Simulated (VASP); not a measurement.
# MnPbO3 (Pm-3m) in VASP: further runs, part 2 of 2

VASP 6.6.1. The steps go on from the part before.

**4. Single point, r2SCAN, collinear spin, ferromagnetic start**

The input, POSCAR:

```
MnPbO3
1.0
    3.8603974400      0.0000000000      0.0000000000
    0.0000000000      3.8603974400      0.0000000000
    0.0000000000      0.0000000000      3.8603974400
Mn O Pb
1 3 1
Direct
    0.0000000000      0.0000000000      0.0000000000
    0.5000000000      0.0000000000      0.0000000000
    0.0000000000      0.5000000000      0.0000000000
    0.0000000000      0.0000000000      0.5000000000
    0.5000000000      0.5000000000      0.5000000000
```

The input, INCAR.step1:

```
  PREC = Accurate
  ENCUT = 520
  ISMEAR = -1
  SIGMA = 0.1
  LREAL = F
  LASPH = T
  NELM = 150
  ISPIN = 2
  MAGMOM = 2.7 0 0 0 0
  LMAXMIX = 4
  NBANDS = 34
  GGA = PE
  ALGO = Normal
  EDIFF = 1E-4
  LWAVE = T
  LCHARG = F
```

The input, INCAR.step2:

```
  PREC = Accurate
  ENCUT = 520
  EDIFF = 1E-7
  ISMEAR = -1
  SIGMA = 0.1
  LREAL = F
  LASPH = T
  NELM = 150
  ALGO = Normal
  ISIF = 2
  LWAVE = F
  LCHARG = F
  ISPIN = 2
  MAGMOM = 2.7 0 0 0 0
  LORBIT = 11
  LMAXMIX = 4
  METAGGA = R2SCAN
  LMIXTAU = T
  NBANDS = 34
  ISTART = 1
```

The input, KPOINTS:

```
Automatic mesh
0
Gamma
  5 5 5
```

Potentials or basis: VASP PAW PBE potentials, release 64 (Mn_pv, O, Pb_d).

Command:

```
$ cat potpaw_PBE.64/Mn_pv/POTCAR potpaw_PBE.64/O/POTCAR potpaw_PBE.64/Pb_d/POTCAR > POTCAR
$ cp INCAR.step1 INCAR
$ mpirun -np 1 vasp_std > vasp.out
$ cp INCAR.step2 INCAR
$ mpirun -np 1 vasp_std > vasp.out
```

OUTCAR:

```text
PREC = Accurate
   ENCUT = 520
   EDIFF = 1E-7
   ISMEAR = -1
   LREAL = F
   LASPH = T
   NELM = 150
   ISIF = 2
   ISPIN = 2
   LORBIT = 11
   METAGGA = R2SCAN
   ISTART = 1

 ion  position               nearest neighbor table
   1  0.000  0.000  0.000-   2 1.93   3 1.93   4 1.93   4 1.93   3 1.93   2 1.93   5 3.34   5 3.34
                             5 3.34   5 3.34   5 3.34   5 3.34   5 3.34   5 3.34
   2  0.500  0.000  0.000-   1 1.93   1 1.93   5 2.73   5 2.73   5 2.73   5 2.73
   3  0.000  0.500  0.000-   1 1.93   1 1.93   5 2.73   5 2.73   5 2.73   5 2.73
   4  0.000  0.000  0.500-   1 1.93   1 1.93   5 2.73   5 2.73   5 2.73   5 2.73
   5  0.500  0.500  0.500-   2 2.73   3 2.73   4 2.73   2 2.73   3 2.73   2 2.73   4 2.73   2 2.73
                             3 2.73   4 2.73   3 2.73   4 2.73   1 3.34   1 3.34   1 3.34   1 3.34

  LATTYP: Found a simple cubic cell.
 ALAT       =     3.8603974400

  Lattice vectors:

 A1 = (   3.8603974400,   0.0000000000,   0.0000000000)
 A2 = (   0.0000000000,   3.8603974400,   0.0000000000)
 A3 = (   0.0000000000,   0.0000000000,   3.8603974400)

Analysis of symmetry for initial positions (statically):
=====================================================================
 Subroutine PRICEL returns:
 Original cell was already a primitive cell.

 Routine SETGRP: Setting up the symmetry group for a
 simple cubic supercell.

 Subroutine GETGRP returns: Found 48 space group operations
 (whereof 48 operations were pure point group operations)
 out of a pool of 48 trial point group operations.

The static configuration has the point symmetry O_h .

Analysis of symmetry for dynamics (positions and initial velocities):
=====================================================================
 Subroutine PRICEL returns:
 Original cell was already a primitive cell.

 Routine SETGRP: Setting up the symmetry group for a
 simple cubic supercell.

 Subroutine GETGRP returns: Found 48 space group operations
 (whereof 48 operations were pure point group operations)
 out of a pool of 48 trial point group operations.

[... 159 lines left out ...]

 spin component 1

 k-point     1 :       0.0000    0.0000    0.0000
  band No.  band energies     occupation
      1     -46.3663      1.00000
      2     -46.3663      1.00000
      3     -46.3661      1.00000
      4     -13.4590      1.00000
      5     -11.8893      1.00000
      6     -11.8893      1.00000
[... 359 lines left out ...]
     33      22.4583      0.00000
     34      24.3195      0.00000
 Fermi energy:         6.3515984504

 spin component 2

 k-point     1 :       0.0000    0.0000    0.0000
  band No.  band energies     occupation
      1     -41.9800      1.00000
      2     -41.9800      1.00000
      3     -41.9800      1.00000
      4     -13.4807      1.00000
      5     -11.9056      1.00000
      6     -11.9055      1.00000
[... 359 lines left out ...]
     33      22.8764      0.00000
     34      24.4213      0.00000

------------------------ aborting loop because EDIFF is reached ----------------------------------------

  FORCE on cell =-STRESS in cart. coord.  units (eV):
  Direction    XX          YY          ZZ          XY          YZ          ZX
  --------------------------------------------------------------------------------------
  -------------------------------------------------------------------------------------
  Total       -0.7372969     -0.7372969     -0.7372969     -0.0000000     -0.0000000      0.0000000
  in kB      -20.5332150    -20.5332150    -20.5332150     -0.0000000     -0.0000000      0.0000000
  external PRESSURE =     -20.5332150 kB  Pullay stress =       0.0000000 kB

 VOLUME and BASIS-vectors are now :
 -----------------------------------------------------------------------------
  energy-cutoff  :      520.00
  volume of cell :       57.53
      direct lattice vectors                 reciprocal lattice vectors
     3.860397440  0.000000000  0.000000000     0.259040686  0.000000000  0.000000000
     0.000000000  3.860397440  0.000000000     0.000000000  0.259040686  0.000000000
     0.000000000  0.000000000  3.860397440     0.000000000  0.000000000  0.259040686

 POSITION                                       TOTAL-FORCE (eV/Angst)
 -----------------------------------------------------------------------------------
      0.00000      0.00000      0.00000         0.000000      0.000000      0.000000
      1.93020      0.00000      0.00000         0.000000      0.000000      0.000000
      0.00000      1.93020      0.00000         0.000000      0.000000      0.000000
      0.00000      0.00000      1.93020         0.000000      0.000000      0.000000
      1.93020      1.93020      1.93020         0.000000      0.000000      0.000000
 -----------------------------------------------------------------------------------
    total drift:                                0.000000     -0.000000      0.000000

  FREE ENERGIE OF THE ION-ELECTRON SYSTEM (eV)
  ---------------------------------------------------
  free  energy   TOTEN  =       -97.1796895011 eV

  energy  without entropy=      -97.1347273415  energy(sigma->0) =      -97.15720842

 total charge

# of ion       s       p       d       tot
------------------------------------------
    1        0.338   6.391   4.823  11.553
    2        1.577   3.447   0.000   5.023
    3        1.577   3.447   0.000   5.023
    4        1.577   3.447   0.000   5.023
    5        1.507   0.349   9.867  11.723
--------------------------------------------------
tot          6.575  17.080  14.690  38.345

 magnetization (x)

# of ion       s       p       d       tot
------------------------------------------
    1        0.007   0.014   2.996   3.016
    2        0.003  -0.028   0.000  -0.024
    3        0.003  -0.028   0.000  -0.024
    4        0.003  -0.028   0.000  -0.024
    5       -0.041   0.014  -0.000  -0.026
--------------------------------------------------
tot         -0.024  -0.055   2.996   2.917
```

OUTCAR.step1:

```text
PREC = Accurate
   ENCUT = 520
   ISMEAR = -1
   LREAL = F
   LASPH = T
[... 976 lines left out ...]
      1.93020      0.00000      0.00000         0.000000      0.000000      0.000000
      0.00000      1.93020      0.00000         0.000000      0.000000      0.000000
      0.00000      0.00000      1.93020         0.000000      0.000000      0.000000
      1.93020      1.93020      1.93020         0.000000      0.000000      0.000000
 -----------------------------------------------------------------------------------
    total drift:                                0.000000     -0.000000      0.000000

  FREE ENERGIE OF THE ION-ELECTRON SYSTEM (eV)
  ---------------------------------------------------
  free  energy   TOTEN  =       -34.3287044256 eV

  energy  without entropy=      -34.2777421993  energy(sigma->0) =      -34.30322331
```

OSZICAR.step1:

```text
N       E                     dE             d eps       ncg     rms          rms(c)
DAV:   1     0.546154980404E+03    0.54615E+03   -0.22864E+04  1402   0.164E+03
DAV:   2     0.142198775568E+02   -0.53194E+03   -0.48826E+03  1408   0.465E+02
DAV:   3    -0.428114701266E+02   -0.57031E+02   -0.55244E+02  1566   0.164E+02
DAV:   4    -0.447309681958E+02   -0.19195E+01   -0.19093E+01  1614   0.309E+01
DAV:   5    -0.447829102525E+02   -0.51942E-01   -0.51884E-01  1604   0.557E+00    0.302E+01
DAV:   6    -0.452414810183E+02   -0.45857E+00   -0.87171E+01  1580   0.699E+01    0.548E+01
DAV:   7    -0.356801442297E+02    0.95613E+01   -0.83473E+01  1466   0.828E+01    0.136E+01
DAV:   8    -0.345186548393E+02    0.11615E+01   -0.35048E+00  1438   0.148E+01    0.559E+00
DAV:   9    -0.343089893298E+02    0.20967E+00   -0.76774E-01  1642   0.794E+00    0.229E+00
DAV:  10    -0.343289313557E+02   -0.19942E-01   -0.13168E-01  1448   0.259E+00    0.124E+00
DAV:  11    -0.343307070988E+02   -0.17757E-02   -0.11724E-02  1644   0.104E+00    0.898E-01
DAV:  12    -0.343288641809E+02    0.18429E-02   -0.38123E-03  1834   0.549E-01    0.571E-01
DAV:  13    -0.343285949093E+02    0.26927E-03   -0.31394E-03  1712   0.678E-01    0.158E-01
DAV:  14    -0.343287023106E+02   -0.10740E-03   -0.44812E-04  1398   0.241E-01    0.731E-02
DAV:  15    -0.343287044256E+02   -0.21150E-05   -0.80996E-05   752   0.847E-02
   1 F= -.34328704E+02 E0= -.34303223E+02  d E =-.509622E-01  mag=     2.9993
```

Wall time 7.5 min (1 thread of Intel Xeon 8259CL, shared host); peak memory 0.22 GiB.

What came out:

- Free energy: -97.1797 eV
- Pressure: -2.1 GPa
- Band gap on the k mesh: zero (filled and empty bands overlap)
- Net moment: 3.01 μB per cell
- Site moments: Mn +3.02; O -0.02; Pb -0.03 μB
- Valence electrons inside the program's atomic spheres: Mn 11.55; O 5.02; Pb 11.72

Caveat: the PAW data sets were made with another functional, which shifts forces and pressure a little; spin-orbit coupling is left out, which moves the levels of the heavy elements; a cell with one magnetic atom can't hold antiferromagnetic order, which such compounds often take; semilocal functionals often make such compounds metallic where correlation or magnetic order opens a gap, which also shifts bond lengths. With open d or f shells a metallic result of r2SCAN can be an artefact of self-interaction; +U or a hybrid may open a gap.

**5. The runs side by side**

| smearing | gap on the mesh (eV) | pressure (GPa) | moment (μB) |
| --- | --- | --- | --- |
| tetrahedron | none | -2.1 | 3.00 |
| methfessel-paxton 0.1 eV | none | -2.2 | 3.00 |
| fermi-dirac 0.1 eV | none | -2.1 | 3.01 |

Alike in all rows: task single point; level r2SCAN; potentials or basis VASP PAW PBE potentials, release 64 (Mn_pv, O, Pb_d); spin collinear, ferromagnetic start; cell as given; k mesh 5 × 5 × 5; cutoff (eV) 520.

Caveats: the PAW data sets were made with another functional, which shifts forces and pressure a little; spin-orbit coupling is left out, which moves the levels of the heavy elements; a cell with one magnetic atom can't hold antiferromagnetic order, which such compounds often take; semilocal functionals often make such compounds metallic where correlation or magnetic order opens a gap, which also shifts bond lengths; tetrahedron occupations give inexact forces and stress in metals (at least some runs).

Absolute energies hang on the potentials; compare differences alone.
